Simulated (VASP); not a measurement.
# MnPbO3 (Pm-3m) in VASP: further runs

The runs below take MnPbO3 through single point, with r2SCAN.

All numbers are computed with VASP 6.6.1; they aren't measurements. Logs are shortened: lines on timing, memory, paths and dates and some standing lists are left out, and cuts for length are marked.

**1. The cell of the first run**

It takes space group Pm-3m (No. 221, cubic). The conventional cell has a = 3.860 Å, b = 3.860 Å, c = 3.860 Å, α = 90.00°, β = 90.00°, γ = 90.00°. Mn (site symmetry m-3m) has 6 O at 1.93 Å within 2.6 Å. O (site symmetry 4/mmm) has 2 Mn at 1.93 Å within 2.6 Å. Within 3.6 Å of Pb (site symmetry m-3m) lie 12 O at 2.73 Å and 8 Mn at 3.34 Å.

**2. Single point, r2SCAN, collinear spin, ferromagnetic start**

The input, POSCAR:

```
MnPbO3
1.0
    3.8603974400      0.0000000000      0.0000000000
    0.0000000000      3.8603974400      0.0000000000
    0.0000000000      0.0000000000      3.8603974400
Mn O Pb
1 3 1
Direct
    0.0000000000      0.0000000000      0.0000000000
    0.5000000000      0.0000000000      0.0000000000
    0.0000000000      0.5000000000      0.0000000000
    0.0000000000      0.0000000000      0.5000000000
    0.5000000000      0.5000000000      0.5000000000
```

The input, INCAR.step1:

```
SYSTEM = MnPbO3
PREC     = Accurate       ! precision mode
ENCUT    = 520            ! plane-wave cutoff, eV
ISMEAR   = -4             ! smearing method
SIGMA    = 0.1            ! smearing width, eV
LREAL    = .False.        ! projectors in reciprocal space
LASPH    = .True.         ! aspherical terms in the spheres
NELM     = 150            ! most SCF steps
ISPIN    = 2              ! spin polarisation
MAGMOM   = 2.7 0 0 0 0    ! initial moments
LMAXMIX  = 4              ! l up to which the mixer works
NBANDS   = 34             ! bands
GGA      = PE             ! functional
ALGO     = Normal         ! electronic algorithm
EDIFF    = 1E-4           ! SCF threshold, eV
LWAVE    = .True.         ! write WAVECAR
LCHARG   = .False.        ! write CHGCAR
```

The input, INCAR.step2:

```
SYSTEM = MnPbO3
PREC     = Accurate       ! precision mode
ENCUT    = 520            ! plane-wave cutoff, eV
EDIFF    = 1E-7           ! SCF threshold, eV
ISMEAR   = -4             ! smearing method
SIGMA    = 0.1            ! smearing width, eV
LREAL    = .False.        ! projectors in reciprocal space
LASPH    = .True.         ! aspherical terms in the spheres
NELM     = 150            ! most SCF steps
ALGO     = Normal         ! electronic algorithm
ISIF     = 2              ! what is computed and relaxed
LWAVE    = .False.        ! write WAVECAR
LCHARG   = .True.         ! write CHGCAR
ISPIN    = 2              ! spin polarisation
MAGMOM   = 2.7 0 0 0 0    ! initial moments
LORBIT   = 11             ! projections on sites
LMAXMIX  = 4              ! l up to which the mixer works
METAGGA  = R2SCAN         ! meta-GGA
LMIXTAU  = .True.       
LELF     = .True.         ! ELF
LVHAR    = .True.       
NBANDS   = 34             ! bands
ISTART   = 1
```

The input, KPOINTS:

```
regular mesh
0
Gamma
  5 5 5
  0 0 0
```

Potentials or basis: VASP PAW PBE potentials, release 64 (Mn_pv, O, Pb_d).

Command:

```
$ cat potpaw_PBE.64/Mn_pv/POTCAR potpaw_PBE.64/O/POTCAR potpaw_PBE.64/Pb_d/POTCAR > POTCAR
$ cp INCAR.step1 INCAR
$ mpirun -np 1 vasp_std > vasp.out
$ cp INCAR.step2 INCAR
$ mpirun -np 1 vasp_std > vasp.out
```

OUTCAR:

```text
SYSTEM = MnPbO3
   PREC = Accurate
   ENCUT = 520
   EDIFF = 1E-7
   ISMEAR = -4
   LREAL = .False.
   LASPH = .True.
   NELM = 150
   ISIF = 2
   ISPIN = 2
   LORBIT = 11
   METAGGA = R2SCAN
   ISTART = 1

 ion  position               nearest neighbor table
   1  0.000  0.000  0.000-   2 1.93   3 1.93   4 1.93   4 1.93   3 1.93   2 1.93   5 3.34   5 3.34
                             5 3.34   5 3.34   5 3.34   5 3.34   5 3.34   5 3.34
   2  0.500  0.000  0.000-   1 1.93   1 1.93   5 2.73   5 2.73   5 2.73   5 2.73
   3  0.000  0.500  0.000-   1 1.93   1 1.93   5 2.73   5 2.73   5 2.73   5 2.73
   4  0.000  0.000  0.500-   1 1.93   1 1.93   5 2.73   5 2.73   5 2.73   5 2.73
   5  0.500  0.500  0.500-   2 2.73   3 2.73   4 2.73   2 2.73   3 2.73   2 2.73   4 2.73   2 2.73
                             3 2.73   4 2.73   3 2.73   4 2.73   1 3.34   1 3.34   1 3.34   1 3.34

  LATTYP: Found a simple cubic cell.
 ALAT       =     3.8603974400

  Lattice vectors:

 A1 = (   3.8603974400,   0.0000000000,   0.0000000000)
 A2 = (   0.0000000000,   3.8603974400,   0.0000000000)
 A3 = (   0.0000000000,   0.0000000000,   3.8603974400)

Analysis of symmetry for initial positions (statically):
=====================================================================
 Subroutine PRICEL returns:
 Original cell was already a primitive cell.

 Routine SETGRP: Setting up the symmetry group for a
 simple cubic supercell.

 Subroutine GETGRP returns: Found 48 space group operations
 (whereof 48 operations were pure point group operations)
 out of a pool of 48 trial point group operations.

The static configuration has the point symmetry O_h .

Analysis of symmetry for dynamics (positions and initial velocities):
=====================================================================
 Subroutine PRICEL returns:
 Original cell was already a primitive cell.

 Routine SETGRP: Setting up the symmetry group for a
 simple cubic supercell.

 Subroutine GETGRP returns: Found 48 space group operations
 (whereof 48 operations were pure point group operations)
 out of a pool of 48 trial point group operations.

The dynamic configuration has the point symmetry O_h .

Analysis of structural, dynamic, and magnetic symmetry:
=====================================================================
 Subroutine PRICEL returns:
 Original cell was already a primitive cell.

 Routine SETGRP: Setting up the symmetry group for a
 simple cubic supercell.

 Subroutine GETGRP returns: Found 48 space group operations
 (whereof 48 operations were pure point group operations)
 out of a pool of 48 trial point group operations.

The overall configuration has the point symmetry O_h .

 Subroutine INISYM returns: Found 48 space group operations
 (whereof 48 operations are pure point group operations),
 and found     1 'primitive' translations

----------------------------------------------------------------------------------------

                                     Primitive cell

  volume of cell :      57.5302

  direct lattice vectors                    reciprocal lattice vectors
     3.860397440  0.000000000  0.000000000     0.259040686  0.000000000  0.000000000
     0.000000000  3.860397440  0.000000000     0.000000000  0.259040686  0.000000000
     0.000000000  0.000000000  3.860397440     0.000000000  0.000000000  0.259040686

  length of vectors
     3.860397440  3.860397440  3.860397440     0.259040686  0.259040686  0.259040686

  position of ions in fractional coordinates (direct lattice)
     0.000000000  0.000000000  0.000000000
     0.500000000  0.000000000  0.000000000
     0.000000000  0.500000000  0.000000000
     0.000000000  0.000000000  0.500000000
     0.500000000  0.500000000  0.500000000

  ion indices of the primitive-cell ions
   primitive index   ion index
                 1           1
                 2           2
                 3           3
                 4           4
                 5           5

----------------------------------------------------------------------------------------

 KPOINTS: regular mesh

Automatic generation of k-mesh.
 Grid dimensions read from file:
 generate k-points for:    5    5    5

 Generating k-lattice:

  Cartesian coordinates                     Fractional coordinates (reciprocal lattice)
     0.051808137  0.000000000  0.000000000     0.200000000  0.000000000  0.000000000
     0.000000000  0.051808137  0.000000000     0.000000000  0.200000000  0.000000000
     0.000000000  0.000000000  0.051808137     0.000000000  0.000000000  0.200000000

  Length of vectors
     0.051808137  0.051808137  0.051808137

  Shift w.r.t. Gamma in fractional coordinates (k-lattice)
     0.000000000  0.000000000  0.000000000

 TETIRR: Found     57 inequivalent tetrahedra from      750

 Subroutine IBZKPT returns following result:
 ===========================================

 Found     10 irreducible k-points:

 Following reciprocal coordinates:
            Coordinates               Weight
  0.000000  0.000000  0.000000      1.000000
  0.200000  0.000000  0.000000      6.000000
  0.400000  0.000000  0.000000      6.000000
  0.200000  0.200000  0.000000     12.000000
  0.400000  0.200000  0.000000     24.000000
  0.400000  0.400000  0.000000     12.000000
  0.200000  0.200000  0.200000      8.000000
  0.400000  0.200000  0.200000     24.000000
  0.400000  0.400000  0.200000     24.000000
  0.400000  0.400000  0.400000      8.000000
   k-points           NKPTS =     10   k-points in BZ     NKDIM =     10   number of bands    NBANDS=     34
   number of dos      NEDOS =    301   number of ions     NIONS =      5
   total plane-waves  NPLWV =  27000
   dimension x,y,z NGX =    30 NGY =   30 NGZ =   30
   dimension x,y,z NGXF=    60 NGYF=   60 NGZF=   60
   ions per type =               1   3   1
   NGX,Y,Z   is equivalent  to a cutoff of  12.92, 12.92, 12.92 a.u.
   NGXF,Y,Z  is equivalent  to a cutoff of  25.84, 25.84, 25.84 a.u.
 SYSTEM =  MnPbO3
   PREC   = accura    normal or accurate (medium, high low for compatibility)
   ISTART =      1    job   : 0-new  1-cont  2-samecut
   ICHARG =      0    charge: 1-file 2-atom 10-const
   ISPIN  =      2    spin polarized calculation?
   LNONCOLLINEAR =      F non collinear calculations
   LSORBIT =      F    spin-orbit coupling
   LASPH  =      T    aspherical Exc in radial PAW
   ENCUT  =  520.0 eV  38.22 Ry    6.18 a.u.   7.18  7.18  7.18*2*pi/ulx,y,z
   NELM   =    150;   NELMIN=  2; NELMDL=  0     # of ELM steps
   EDIFF  = 0.1E-06   stopping-criterion for ELM
   LREAL  =      F    real-space projection
   EDIFFG = 0.1E-05   stopping-criterion for IOM
   NSW    =      0    number of steps for IOM
   IBRION =     -1    ionic relax: 0-MD 1-quasi-New 2-CG
   NFREE  =      0    steps in history (QN), initial steepest desc. (CG)
   ISIF   =      2    stress and relaxation
   ISYM   =      2    0-nonsym 1-usesym 2-fastsym
   POTIM  = 0.5000    time-step for ionic-motion
   TEBEG  =    0.0;   TEEND  =   0.0 temperature during run
   PSTRESS=    0.0 pullay stress
   NELECT =      45.0000    total number of electrons
   NUPDOWN=      -1.0000    fix difference up-down
   EMIN   =  10.00;   EMAX   =-10.00  energy-range for DOS
   EFERMI =   0.00;   METHOD = LEGACY
   ISMEAR =    -4;   SIGMA  =   0.10  broadening in eV -4-tet -1-fermi 0-gaus
   EFERMI_NEDOS =   21; number of points for ismear=-14 and -15
   IALGO  =     38    algorithm
   IMIX   =      4    mixing-type and parameters
     AMIX     =   0.40;   BMIX     =  1.00
     AMIX_MAG =   1.60;   BMIX_MAG =  1.00
  volume/ion in A,a.u.               =      11.51        77.65
  Fermi-wavevector in a.u.,A,eV,Ry     =   1.508390  2.850444 30.956526  2.275240
  Thomas-Fermi vector in A             =   2.618851
   LORBIT       =     11    0 simple, 1 ext, 2 COOP (PROOUT), +10 PAW based schemes
   METAGGA = R2SCAN    functional components
   LHFCALC =     F    Hartree Fock is set to
   AEXX    =    0.0000 exact exchange contribution
   IVDW    =     0    specifies the selected vdW correction
   LEPSILON=     F    determine dielectric tensor
   LRPA    =     F    only Hartree local field effects (RPA)
 spin polarized calculation
 Fermi weights with tetrahedron method witout Bloechl corrections
  energy-cutoff  :      520.00
  volume of cell :       57.53
 maximum number of plane-waves:      1562
 NGX is ok and might be reduce to    30
   NGX = 15   NGY = 15   NGZ = 15

 number of electron      45.0000010 magnetization       2.9999985

 Free energy of the ion-electron system (eV)
  ---------------------------------------------------
  ext. energy  EPLUGINS =         0.00000000
  ---------------------------------------------------
  free energy    TOTEN  =       -97.10544871 eV

  energy without entropy =      -97.10544871  energy(sigma->0) =      -97.10544871

 E-fermi :   6.2783     XC(G=0): -12.6350

 val. band max:        6.2575317834   @ k =   0.4000   0.2000   0.2000
 cond. band min:       5.5148672488   @ k =   0.0000   0.0000   0.0000
 fundamental gap:     -0.7426645347
 Fermi energy:         6.2783353090

 spin component 1

 k-point     1 :       0.0000    0.0000    0.0000
  band No.  band energies     occupation
      1     -46.3846      1.00000
      2     -46.3846      1.00000
      3     -46.3844      1.00000
      4     -13.4635      1.00000
      5     -11.8933      1.00000
      6     -11.8933      1.00000
[... 26 lines left out ...]
     33      22.2296      0.00000
     34      22.2296      0.00000
[... 301 lines left out ...]
      3     -46.3883      1.00000
      4     -12.1811      1.00000
      5     -12.0249      1.00000
      6     -12.0249      1.00000
[... 26 lines left out ...]
     33      22.4533      0.00000
     34      24.3226      0.00000
 Fermi energy:         6.2783353090

 spin component 2

 k-point     1 :       0.0000    0.0000    0.0000
  band No.  band energies     occupation
      1     -42.0377      1.00000
      2     -42.0377      1.00000
      3     -42.0376      1.00000
      4     -13.4768      1.00000
      5     -11.9009      1.00000
      6     -11.9009      1.00000
[... 26 lines left out ...]
     33      22.8780      0.00000
     34      22.8780      0.00000
[... 302 lines left out ...]
      4     -12.2001      1.00000
      5     -12.0438      1.00000
      6     -12.0438      1.00000
[... 26 lines left out ...]
     33      22.8740      0.00000
     34      24.4246      0.00000

------------------------ aborting loop because EDIFF is reached ----------------------------------------

  FORCE on cell =-STRESS in cart. coord.  units (eV):
  Direction    XX          YY          ZZ          XY          YZ          ZX
  --------------------------------------------------------------------------------------
  -------------------------------------------------------------------------------------
  Total       -0.7489259     -0.7489259     -0.7489259     -0.0000000     -0.0000000     -0.0000000
  in kB      -20.8570725    -20.8570725    -20.8570725     -0.0000000     -0.0000000     -0.0000000
  external PRESSURE =     -20.8570725 kB  Pullay stress =       0.0000000 kB

 VOLUME and BASIS-vectors are now :
 -----------------------------------------------------------------------------
  energy-cutoff  :      520.00
  volume of cell :       57.53
      direct lattice vectors                 reciprocal lattice vectors
     3.860397440  0.000000000  0.000000000     0.259040686  0.000000000  0.000000000
     0.000000000  3.860397440  0.000000000     0.000000000  0.259040686  0.000000000
     0.000000000  0.000000000  3.860397440     0.000000000  0.000000000  0.259040686

 POSITION                                       TOTAL-FORCE (eV/Angst)
 -----------------------------------------------------------------------------------
      0.00000      0.00000      0.00000         0.000000      0.000000      0.000000
      1.93020      0.00000      0.00000         0.000000      0.000000      0.000000
      0.00000      1.93020      0.00000         0.000000      0.000000      0.000000
      0.00000      0.00000      1.93020         0.000000      0.000000      0.000000
      1.93020      1.93020      1.93020         0.000000      0.000000      0.000000
 -----------------------------------------------------------------------------------
    total drift:                                0.000000     -0.000000      0.000000

  FREE ENERGIE OF THE ION-ELECTRON SYSTEM (eV)
  ---------------------------------------------------
  free  energy   TOTEN  =       -97.1054487142 eV

  energy  without entropy=      -97.1054487142  energy(sigma->0) =      -97.10544871

 total charge

# of ion       s       p       d       tot
------------------------------------------
    1        0.338   6.392   4.820  11.550
    2        1.576   3.447   0.000   5.024
    3        1.576   3.447   0.000   5.024
    4        1.576   3.447   0.000   5.024
    5        1.509   0.348   9.867  11.724
--------------------------------------------------
tot          6.575  17.082  14.688  38.345

 magnetization (x)

# of ion       s       p       d       tot
------------------------------------------
    1        0.006   0.013   2.972   2.992
    2        0.003  -0.022   0.000  -0.019
    3        0.003  -0.022   0.000  -0.019
    4        0.003  -0.022   0.000  -0.019
    5       -0.040   0.013   0.000  -0.026
--------------------------------------------------
tot         -0.025  -0.040   2.972   2.908
```

It took 7 min on 1 thread of Intel Xeon 8259CL, shared host; peak memory 0.22 GiB.

What came out:

```yaml
Free_energy: -97.1054 eV
Pressure: -2.1 GPa
Band_gap_on_the_k_mesh: zero (filled and empty bands overlap)
Net_moment: 3.00 μB per cell
Site_moments: Mn +2.99; O -0.02; Pb -0.03 μB
Valence_electrons_inside_the_program's_atomic_spheres: Mn 11.55; O 5.02; Pb 11.72
```

Caveat: the PAW data sets were made with another functional, which shifts forces and pressure a little; spin-orbit coupling is left out, which moves the levels of the heavy elements; a cell with one magnetic atom can't hold antiferromagnetic order, which such compounds often take; semilocal functionals often make such compounds metallic where correlation or magnetic order opens a gap, which also shifts bond lengths; tetrahedron occupations give inexact forces and stress in metals.

**3. Single point, r2SCAN, collinear spin, ferromagnetic start**

POSCAR is that of step 2.

The input, INCAR.step1:

```
SYSTEM = MnPbO3
PREC     = Accurate       ! precision mode
ENCUT    = 520            ! plane-wave cutoff, eV
ISMEAR   = 1              ! smearing method
SIGMA    = 0.1            ! smearing width, eV
LREAL    = .FALSE.        ! projectors in reciprocal space
LASPH    = .TRUE.         ! aspherical terms in the spheres
NELM     = 150            ! most SCF steps
ISPIN    = 2              ! spin polarisation
MAGMOM   = 2.7 0 0 0 0    ! initial moments
LMAXMIX  = 4              ! l up to which the mixer works
NBANDS   = 34             ! bands
GGA      = PE             ! functional
ALGO     = Normal         ! electronic algorithm
EDIFF    = 1E-4           ! SCF threshold, eV
LWAVE    = .TRUE.         ! write WAVECAR
LCHARG   = .FALSE.        ! write CHGCAR
```

The input, INCAR.step2:

```
SYSTEM = MnPbO3
PREC     = Accurate       ! precision mode
ENCUT    = 520            ! plane-wave cutoff, eV
EDIFF    = 1E-7           ! SCF threshold, eV
ISMEAR   = 1              ! smearing method
SIGMA    = 0.1            ! smearing width, eV
LREAL    = .FALSE.        ! projectors in reciprocal space
LASPH    = .TRUE.         ! aspherical terms in the spheres
NELM     = 150            ! most SCF steps
ALGO     = Normal         ! electronic algorithm
ISIF     = 2              ! what is computed and relaxed
LWAVE    = .FALSE.        ! write WAVECAR
LCHARG   = .FALSE.        ! write CHGCAR
ISPIN    = 2              ! spin polarisation
MAGMOM   = 2.7 0 0 0 0    ! initial moments
LORBIT   = 11             ! projections on sites
LMAXMIX  = 4              ! l up to which the mixer works
METAGGA  = R2SCAN         ! meta-GGA
LMIXTAU  = .TRUE.       
NBANDS   = 34             ! bands
ISTART   = 1
```

The input, KPOINTS:

```
regular mesh
0
G
  5 5 5
  0 0 0
```

Potentials or basis: VASP PAW PBE potentials, release 64 (Mn_pv, O, Pb_d).

Command:

```
$ cat potpaw_PBE.64/Mn_pv/POTCAR potpaw_PBE.64/O/POTCAR potpaw_PBE.64/Pb_d/POTCAR > POTCAR
$ cp INCAR.step1 INCAR
$ mpirun -np 1 vasp_std > vasp.out
$ cp INCAR.step2 INCAR
$ mpirun -np 1 vasp_std > vasp.out
```

Run time: 7.6 min. Hardware: 1 thread of Intel Xeon 8259CL, shared host; peak memory 0.22 GiB.

It converged, with:

- Free energy: -97.1579 eV
- Pressure: -2.2 GPa
- Band gap on the k mesh: zero (filled and empty bands overlap)
- Net moment: 3.00 μB per cell
- Site moments: Mn +2.99; O -0.02; Pb -0.02 μB
- Valence electrons inside the program's atomic spheres: Mn 11.55; O 5.02; Pb 11.73

Levels at points of the mesh, in eV from the Fermi level:
Spin up:
| k point | band 21 | band 22 | band 23 | band 24 | band 25 | band 26 | band 27 | band 28 |
| --- | --- | --- | --- | --- | --- | --- | --- | --- |
| (0.00, 0.00, 0.00) | -1.88 | -1.39 | -1.39 | -1.39 | -0.81 | -0.81 | 8.65 | 8.65 |
Spin down:
```tsv
k point	band 18	band 19	band 20	band 21	band 22	band 23	band 24	band 25
(0.00, 0.00, 0.00)	-1.75	-1.54	-1.54	-1.54	1.33	1.33	1.33	1.92
```

Caveat: the PAW data sets were made with another functional, which shifts forces and pressure a little; spin-orbit coupling is left out, which moves the levels of the heavy elements; a cell with one magnetic atom can't hold antiferromagnetic order, which such compounds often take; semilocal functionals often make such compounds metallic where correlation or magnetic order opens a gap, which also shifts bond lengths.

[end of part 1 of 2]

The gap in the log of VASP goes by the Fermi energy; the results here count the filled bands.